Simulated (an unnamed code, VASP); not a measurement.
**Bi (bismuthene): VASP beside the unnamed code**

Wanted: the spread between two codes on one cell, functional and k mesh.

Program: the unnamed code. Level of theory: plane waves, with VASP 6.6.1 beside it; band structure at PBE with D3(BJ), spin-orbit coupling. Results are calculated unless marked as measured.

## Step 1: The starting structure

The cell holds 2 atoms: 2 Bi. Cell: a = 4.276 Å, b = 4.276 Å, c = 22.000 Å, α = 90.0°, β = 90.0°, γ = 120.0°. Vacuum lies along c.

## Step 2: unnamed code: band structure, PBE with D3(BJ), spin-orbit coupling

The unnamed code runs on its fully relativistic PAW (standard-fr) files.

The same path points are solved in both programs, so levels can be compared one by one.

input.yaml

```yaml
crystal:
  lattice:
    - [4.2758563424, 0.0, 0.0]
    - [-2.1379281712, 3.7030002154, 0.0]
    - [0.0, 0.0, 22.0]
  atoms:
    - { symbol: Bi, position: [0.3333333333, 0.6666666667, 0.4600850262] }
    - { symbol: Bi, position: [0.6666666667, 0.3333333333, 0.5399149738] }
hamiltonian:
  xc: pbe
  pseudopotentials: { kind: paw_fr }
  dispersion: d3bj
magnetization:
  noncollinear: true
  spin_orbit: true
kpoints:
  mp_grid: { grid: [9, 9, 1] }
  band_path:
    path:
      - [0.0, 0.0, 0.0]
      - [0.03846, 0.0, 0.0]
      - [0.07692, 0.0, 0.0]
      - [0.15385, 0.0, 0.0]
      - [0.19231, 0.0, 0.0]
      - [0.26923, 0.0, 0.0]
      - [0.30769, 0.0, 0.0]
      - [0.34615, 0.0, 0.0]
      - [0.42308, 0.0, 0.0]
      - [0.46154, 0.0, 0.0]
      - [0.5, 0.0, 0.0]
      - [0.48718, 0.02564, 0.0]
      - [0.47436, 0.05128, 0.0]
      - [0.44872, 0.10256, 0.0]
      - [0.4359, 0.12821, 0.0]
      - [0.41026, 0.17949, 0.0]
      - [0.39744, 0.20513, 0.0]
      - [0.37179, 0.25641, 0.0]
      - [0.35897, 0.28205, 0.0]
      - [0.34615, 0.30769, 0.0]
      - [0.33333, 0.33333, 0.0]
      - [0.30769, 0.30769, 0.0]
      - [0.25641, 0.25641, 0.0]
      - [0.23077, 0.23077, 0.0]
      - [0.20513, 0.20513, 0.0]
      - [0.15385, 0.15385, 0.0]
      - [0.12821, 0.12821, 0.0]
      - [0.07692, 0.07692, 0.0]
      - [0.05128, 0.05128, 0.0]
      - [0.0, 0.0, 0.0]
    npoints: 1
scf:
  occupations: { method: gaussian, width: 0.03 }
  n_extra_bands: 14
efield:
  axis: 3
  dipole_correction: true
  ramp_width: 0.04
output:
  forces: true
  eigenvalues: true
```

The run is started by

```console
dft run input.yaml --threads 2 --pin off --max-ram 4608MiB --backend cpu --events-out ev --progress --plain --runs-dir out
```

Numbers of over 12 decimals in the logs are rounded to 6 here.

What it wrote:

```text
scf.n_extra_bands = 14 over 30 filled bands (N_el = 30.0): the run solves 44 bands
Engine: dft, aarch64-unknown-linux-gnu
Pseudopotentials: kind: paw_fr
Pseudopotential: Bi, paw_fr, valence charge 15, recommended cutoff 420 eV (normal), Bi.paw#standard-fr
Functional definition: PBE
  parameter kappa = 0.804
  parameter beta = 0.066725
  exchange = pbe_x(kappa = kappa, mu = beta*pi^2/3)
  correlation = pbe_c(beta = beta)
non-collinear run that drives no moment, with spin-orbit: no starting moment large enough to seed its density (crystal.atoms[].spin), no starting occupations that ask for one, no magnetisation constraint and no magnetic field, so the semilocal B_xc is pinned to zero
Crystal: 2 atoms, lattice volume = 348.337 Å³
Basis set: ecut = 420 eV, 6799 PW (Γ), exchange–correlation on 60×60×300 points (8 copies of the dense FFT grid, shifted against one another)
Bands: 44, of which v1, the nominal top of the filled ones, is band 30 counted from 1 (29 counted from 0)
Symmetry: 6 space group operations + 6 with time reversal
k-points: 12 of 81 (time reversal used)
Projection manifold: j_resolved (fully-relativistic pseudo-atomic orbitals)
Non-local potential: Bi, projectors of the file, l = 0: 2, l = 1: 4, l = 2: 4, l = 3: 4
PAW form: soft (Blöchl's): semilocal exchange-correlation on the pseudo side does not see the compensation charge
PAW one-centre angular grid: Bi, 590 points (default); XC on 96 Gauss nodes
Initial density: superposition of atomic densities (neutral atoms: chi_scale 0, normalization atom)
Initial wavefunctions: pseudopotential atomic-orbital guess
Functional: x = pbe(κ = 0.804, μ = 0.219515), c = pbe(β = 0.066725)
iter 1 solved again at ethr=9.57e-4 eV; its pass at ethr=3.10e-3 eV (dr2=2.87e-1 eV) is discarded
SCF iter   1: F=—  HF=-24877.134417 eV  |F-HF|=—  |Δ(HF+E_count)|=         —  Δρ=6.59e-3  dr2=2.92e-1  dr2_m=0.00e0 (ungated)  ethr=9.57e-4  |M|=0.00e0 ∫|m|=0.00e0 μB  |m|>n=0.0e0 m-floor=0.0e0 τ_xc=0.0e0  β_m=0.30  p=0.000 e·Å  D=2.03e-14 V/Å  ΔV_dip=-0.00 eV  dr2_dipole=1.23e-12  V_vac-E_F(+/−)=4.54/4.54 eV  ⟨swp⟩=5.2  Hψ=4462  notcnv=0  defer=1
efield: sawtooth ramp at fractional position 0.9800 (placed from the atoms, in the widest stretch of the axis that holds none; the zero of the levels goes with the place), width 0.0400; the density the first Hamiltonian is built on has a dipole p = 0.000 e·Å; the dipole correction subtracts the counter field D = 2.03e-14 V/Å, which shifts the + side's vacuum level by -0.00 eV against the − side's; the planar-averaged density in the ramp window peaks in size at 1.6e-6 e/Å³
preconditioner: auto → Resta (q_TF=auto, 1.813 Å⁻¹)  ε∞=1.5  [insulator: Δε(μ)=0.641 eV  Ē_g=8.294 eV  σ=0.030 eV  W_gap=1.00  n_scr=42 (ndim 8)  ℏωp=5.6 eV  f_vac=0.712  D(μ)=0.00/eV (n_scr^D=0)  ε∞_Penn≈1.5  vacuum switching on, ρ_ref=5.0e-3 e/Å³]
spin=Noncollinear: Resta preconditioning applied to the charge; magnetization (m_x, m_y, m_z) channels mix plain (no charge-response kernel on spin).
SCF iter   2: F=—  HF=-24877.085629 eV  |F-HF|=—  |Δ(HF+E_count)|=   4.88e-2  Δρ=4.69e-3  dr2=1.15e-1  dr2_m=0.00e0 (ungated)  ethr=9.57e-4  |M|=0.00e0 ∫|m|=0.00e0 μB  |m|>n=0.0e0 m-floor=0.0e0 τ_xc=0.0e0  β_m=0.55  p=-0.000 e·Å  D=-5.81e-7 V/Å  ΔV_dip=0.00 eV  dr2_dipole=1.29e-10  V_vac-E_F(+/−)=4.13/4.13 eV  ⟨swp⟩=3.4  Hψ=804  notcnv=0  defer=27
SCF iter   3: F=—  HF=-24877.063264 eV  |F-HF|=—  |Δ(HF+E_count)|=   2.24e-2  Δρ=8.99e-4  dr2=1.83e-3  dr2_m=0.00e0 (ungated)  ethr=3.84e-4  |M|=0.00e0 ∫|m|=0.00e0 μB  |m|>n=0.0e0 m-floor=0.0e0 τ_xc=0.0e0  β_m=0.60  p=-0.000 e·Å  D=-1.10e-5 V/Å  ΔV_dip=0.00 eV  dr2_dipole=9.08e-9  V_vac-E_F(+/−)=3.58/3.58 eV  ⟨swp⟩=3.5  Hψ=809  notcnv=0  defer=66
SCF iter   4: F=—  HF=-24877.064013 eV  |F-HF|=—  |Δ(HF+E_count)|=   7.49e-4  Δρ=2.79e-4  dr2=1.35e-4  dr2_m=0.00e0 (ungated)  ethr=6.09e-6  |M|=0.00e0 ∫|m|=0.00e0 μB  |m|>n=0.0e0 m-floor=0.0e0 τ_xc=0.0e0  β_m=0.76  p=0.000 e·Å  D=3.70e-5 V/Å  ΔV_dip=-0.00 eV  dr2_dipole=1.22e-7  V_vac-E_F(+/−)=3.55/3.55 eV  ⟨swp⟩=2.2  Hψ=680  notcnv=0  defer=85
SCF iter   5: F=—  HF=-24877.064108 eV  |F-HF|=—  |Δ(HF+E_count)|=   9.48e-5  Δρ=3.27e-5  dr2=2.81e-5  dr2_m=0.00e0 (ungated)  ethr=4.50e-7  |M|=0.00e0 ∫|m|=0.00e0 μB  |m|>n=0.0e0 m-floor=0.0e0 τ_xc=0.0e0  β_m=0.71  p=-0.000 e·Å  D=-2.58e-4 V/Å  ΔV_dip=0.01 eV  dr2_dipole=5.81e-6  V_vac-E_F(+/−)=3.55/3.54 eV  ⟨swp⟩=2.0  Hψ=572  notcnv=0  defer=85
SCF iter   6: F=—  HF=-24877.063957 eV  |F-HF|=—  |Δ(HF+E_count)|=   1.51e-4  Δρ=4.40e-5  dr2=8.31e-5  dr2_m=0.00e0 (ungated)  ethr=9.37e-8  |M|=0.00e0 ∫|m|=0.00e0 μB  |m|>n=0.0e0 m-floor=0.0e0 τ_xc=0.0e0  β_m=0.49  p=0.001 e·Å  D=4.57e-4 V/Å  ΔV_dip=-0.01 eV  dr2_dipole=1.81e-5  V_vac-E_F(+/−)=3.54/3.55 eV  ⟨swp⟩=3.0  Hψ=838  notcnv=0  defer=85  recentre
SCF iter   7: F=—  HF=-24877.063947 eV  |F-HF|=—  |Δ(HF+E_count)|=   9.87e-6  Δρ=9.95e-6  dr2=2.49e-7  dr2_m=0.00e0 (ungated)  ethr=9.37e-8  |M|=0.00e0 ∫|m|=0.00e0 μB  |m|>n=0.0e0 m-floor=0.0e0 τ_xc=0.0e0  β_m=0.65  p=-0.000 e·Å  D=-7.66e-6 V/Å  ΔV_dip=0.00 eV  dr2_dipole=6.16e-9  V_vac-E_F(+/−)=3.55/3.55 eV  ⟨swp⟩=2.0  Hψ=496  notcnv=0  defer=85
SCF iter   8: F=-24877.063948 eV  HF=-24877.063948 eV  |F-HF|=8.22e-9  |Δ(HF+E_count)|=   4.55e-7  Δρ=1.63e-6  dr2=9.34e-9  dr2_m=0.00e0 (ungated)  ethr=3.33e-10  |M|=0.00e0 ∫|m|=0.00e0 μB  |m|>n=0.0e0 m-floor=0.0e0 τ_xc=0.0e0  p=0.000 e·Å  D=1.57e-6 V/Å  ΔV_dip=-0.00 eV  dr2_dipole=9.93e-11  V_vac-E_F(+/−)=3.55/3.55 eV  ⟨swp⟩=18.8  Hψ=3595  notcnv=0
SCF 1 converged in 8 iterations: F = -24877.063948 eV  dr2 = 9.34e-9
  greatest PAW one-centre occupation: 0.986 electrons in one spin orbital (limit 2), on the Bi atom at site 0 (counted from 0), in its partial waves of l = 2
NSCF: frozen V_eff on 30 k-points
efield: sawtooth ramp at fractional position 0.9800 (kept from the solve that this one continues, or follows in the run), width 0.0400; the density the first Hamiltonian is built on has a dipole p = 0.000 e·Å; the dipole correction subtracts the counter field D = 1.57e-6 V/Å, which shifts the + side's vacuum level by -0.00 eV against the − side's; the planar-averaged density in the ramp window peaks in size at 1.6e-6 e/Å³
SCF converged after 8 iterations
Magnetization: |M| = 0.0000 μB,  M = (+0.0000, +0.0000, +0.0000) μB
Absolute magnetization: 0.0000 μB (∫|m|)
  site 0: m = (+0.0000, +0.0000, +0.0000) μB, |m| = 0.0000 μB  (R = 1.25 Å)
  site 1: m = (+0.0000, +0.0000, +0.0000) μB, |m| = 0.0000 μB  (R = 1.25 Å)
Free energy (F): -24877.063948 eV
Harris-Foulkes:  -24877.063948 eV  (|F-HF|=8.22e-9)
Internal energy: -24877.063948 eV  (E = F + TS)
E sigma→0 (E₀):  -24877.063948 eV
Fermi energy:    -0.783229 eV
Dipole field:    D = -0.000009 V/Å  (p = -0.000017 e·Å, saw-weighted, corrected)
Work function:   Φ+ = 3.5470 eV   Φ− = 3.5468 eV
Levels:          The Fermi level and band energies are counted from a zero that moves with the ramp; work functions are not
--- Per-component energies (eV) ---
  E_band       = -535.399730
  E_kinetic    = 607.898358
  E_local      = -16488.418584  (includes V_loc(G=0)·N_el)
  E_nonlocal   = 1120.456546
  E_hartree    = 7543.764295
  E_xc         = -302.563546
  E_vxc        = -287.900901  (∫ρ·V_xc dr)
  E_paw        = -21412.016927  (= ΣΔE_a)
  E_vpaw       = -574.964532  (= ΣTr[D̂ρ^β])
  E_aug_tail   = -0.000755  (compensation charges beyond the density's cutoff)
  E_efield     = 0.000000  (sawtooth field / dipole correction)
  E_vefield    = 0.000000  (∫n·V_field dr)
  E_ewald      = 4054.268229
  E_disp       = -0.451562  (pairwise vdW)
  E_smearing   = -0.000000  (= −TS)
  E_closure    = 0.000000  (closes the sum)
  Σ components = -24877.063948   (vs F -24877.063948, Δ=0.00e0)
--- Forces (eV/Å), atoms counted from 1 ---
  atom   1  Bi    -0.00000000     0.00000000    -0.13988620
  atom   2  Bi     0.00000000     0.00000000     0.13987926
  max |Σ_I F_I| component: 6.94e-6 eV/Å
--- Band table (eV; the first three rows and the last of 12) ---
  k-point 0: bands = [... 26 lower, -1.2541, -1.2541, -1.1238, -1.1238, -0.4320, -0.4320, 0.6863, 0.6863, ... 10 higher]
  k-point 1: bands = [... 26 lower, -2.1064, -2.1064, -1.1820, -1.1820, -0.2041, -0.2041, 1.0561, 1.0561, ... 10 higher]
  k-point 2: bands = [... 26 lower, -2.8261, -2.8261, -1.5404, -1.5404, -0.4307, -0.4307, 1.3555, 1.3555, ... 10 higher]
  k-point 11: bands = [... 26 lower, -3.9148, -3.9148, -3.0801, -3.0801, -0.1262, -0.1262, 1.4574, 1.4574, ... 10 higher]
```

Elapsed: 1.8 min, on 2 threads of Arm Neoverse N1, shared host; peak memory 1.1 GiB.

In the SCF lines HF is the Harris–Foulkes energy and dr2 the Hartree energy of the density residual, in eV; the loop may stop once dr2 is under the threshold and the program's other checks hold. Hψ counts applications of the Hamiltonian.

## Step 3: VASP: band structure, PBE with D3(BJ), spin-orbit coupling

The same cell, functional, mesh and smearing now go to VASP, with its own data sets and cutoff.

Lines of VASP's logs that name or quote its potential files are left out.

INCAR

```
SYSTEM = Bi
PREC = Normal
ENCUT = 350
EDIFF = 1E-06
NELM = 120
ISMEAR = 0
SIGMA = 0.03
LREAL = .FALSE.
ALGO = Fast
GGA = PE
IVDW = 12
LNONCOLLINEAR = .TRUE.
MAGMOM = 0 0 0 0 0 0
NBANDS = 22
GGA_COMPAT = .FALSE.
LASPH = .TRUE.
LSORBIT = .TRUE.
LWAVE = .FALSE.
LCHARG = .FALSE.
KPAR = 4
IDIPOL = 3
LDIPOL = .TRUE.
DIPOL = 0.5 0.5 0.5
```

POSCAR

```
Bi
1.0
    4.2758563424      0.0000000000      0.0000000000
   -2.1379281712      3.7030002154      0.0000000000
    0.0000000000      0.0000000000     22.0000000000
Bi
2
Direct
    0.3333333333      0.6666666667      0.4600850262
    0.6666666667      0.3333333333      0.5399149738
```

KPOINTS

```
Automatic mesh
0
Gamma
9 9 1
0 0 0
```

KPOINTS_OPT

```
Line mode
14
Line-mode
Reciprocal
  0.00000000   0.00000000   0.00000000 GAMMA
  0.50000000   0.00000000   0.00000000 M

  0.50000000   0.00000000   0.00000000 M
  0.33333333   0.33333333   0.00000000 K

  0.33333333   0.33333333   0.00000000 K
  0.00000000   0.00000000   0.00000000 GAMMA
```

PAW data sets: Bi (PBE family, release 64).

The run is started by

```console
mpirun -np 4 vasp_ncl
```

What it wrote:

```text
[banner, memory and clock lines left out]
running    4 mpi-ranks, on    1 nodes
 distrk:  each k-point on    1 cores,    4 groups
 distr:  one band on    1 cores,    1 groups

 POSCAR found type information on POSCAR Bi
 POSCAR found :  1 types and       2 ions
 LDA part: xc-table for (Slater+PW92), standard interpolation
 POSCAR, INCAR and KPOINTS ok, starting setup
 FFT: planning ... GRIDC
 FFT: planning ... GRID_SOFT
 FFT: planning ... GRID
 WAVECAR not read
 entering main loop
       N       E                     dE             d eps       ncg     rms          rms(c)
DAV:   1     0.538572348019E+02    0.53857E+02   -0.19829E+03   528   0.414E+02
DAV:   2    -0.295888562851E+00   -0.54153E+02   -0.51140E+02   798   0.869E+01
DAV:   3    -0.820253606651E+01   -0.79066E+01   -0.78234E+01   724   0.396E+01
DAV:   4    -0.871752393760E+01   -0.51499E+00   -0.51464E+00   770   0.103E+01
DAV:   5    -0.872408822952E+01   -0.65643E-02   -0.65642E-02   790   0.153E+00    0.315E+00
RMM:   6    -0.866577949130E+01    0.58309E-01   -0.23850E-02   652   0.777E-01    0.189E+00
RMM:   7    -0.864486895219E+01    0.20911E-01   -0.13319E-02   670   0.640E-01    0.108E+00
RMM:   8    -0.862755886896E+01    0.17310E-01   -0.24297E-02   701   0.818E-01    0.110E-01
RMM:   9    -0.862644929913E+01    0.11096E-02   -0.38440E-03   734   0.366E-01    0.598E-02
RMM:  10    -0.862617212971E+01    0.27717E-03   -0.63885E-04   758   0.138E-01    0.386E-02
RMM:  11    -0.862602726131E+01    0.14487E-03   -0.27384E-04   700   0.685E-02    0.260E-02
RMM:  12    -0.862615041316E+01   -0.12315E-03   -0.19467E-04   692   0.515E-02    0.161E-02
RMM:  13    -0.862646071790E+01   -0.31030E-03   -0.58163E-05   702   0.335E-02    0.970E-03
RMM:  14    -0.862674675459E+01   -0.28604E-03   -0.37713E-05   712   0.256E-02    0.415E-03
RMM:  15    -0.862684295350E+01   -0.96199E-04   -0.15218E-05   702   0.142E-02    0.356E-03
RMM:  16    -0.862691987186E+01   -0.76918E-04   -0.56189E-06   681   0.870E-03    0.118E-03
RMM:  17    -0.862694319325E+01   -0.23321E-04   -0.23023E-06   630   0.499E-03    0.108E-03
RMM:  18    -0.862695701511E+01   -0.13822E-04   -0.93949E-07   621   0.333E-03    0.475E-04
RMM:  19    -0.862695941418E+01   -0.23991E-05   -0.37684E-07   601   0.221E-03    0.331E-04
RMM:  20    -0.862696069232E+01   -0.12781E-05   -0.12114E-07   542   0.145E-03    0.133E-04
RMM:  21    -0.862696090243E+01   -0.21011E-06   -0.36431E-08   478   0.107E-03
   1 F= -.90784671E+01 E0= -.90784671E+01  d E =-.288742E-17  mag=    -0.0000     0.0000     0.0000
 Start KPOINTS_OPT (optional k-point list driver)
k-point batch [1-12\42]
       N       E                     dE             ncg
DAV:   1    -0.247264707062E+03   -0.11994E+04      528
DAV:   2    -0.767980548858E+03   -0.52072E+03      884
DAV:   3    -0.852916076399E+03   -0.84936E+02      680
DAV:   4    -0.857509039951E+03   -0.45930E+01      760
DAV:   5    -0.857568236951E+03   -0.59197E-01      794
DAV:   6    -0.857569080371E+03   -0.84342E-03      746
DAV:   7    -0.857569101076E+03   -0.20706E-04      780
DAV:   8    -0.857569101555E+03   -0.47895E-06      606
[...]
k-point batch [37-42\42]
       N       E                     dE             ncg
DAV:   1     0.928642562803E+03   -0.27741E+03      264
DAV:   2     0.686789139074E+03   -0.24185E+03      438
DAV:   3     0.641865641769E+03   -0.44923E+02      340
DAV:   4     0.639359818909E+03   -0.25058E+01      380
DAV:   5     0.639323994505E+03   -0.35824E-01      394
DAV:   6     0.639323606259E+03   -0.38825E-03      374
DAV:   7     0.639323594959E+03   -0.11300E-04      402
DAV:   8     0.639323594684E+03   -0.27494E-06      314
```

[end of part 1 of 2]

[Lines on the potential files, build, host, timing and source positions are cut from VASP's logs without a mark.]

[Logs are printed without paths, hosts, clocks, repeated set-up lines and the standing remarks that a program may print on its own settings, such as how far it seeks lower states.]

[Hosts, paths, dates, database ids (printed as entryN), source tags and the programs' standing remarks are cut or masked in the printed files.]
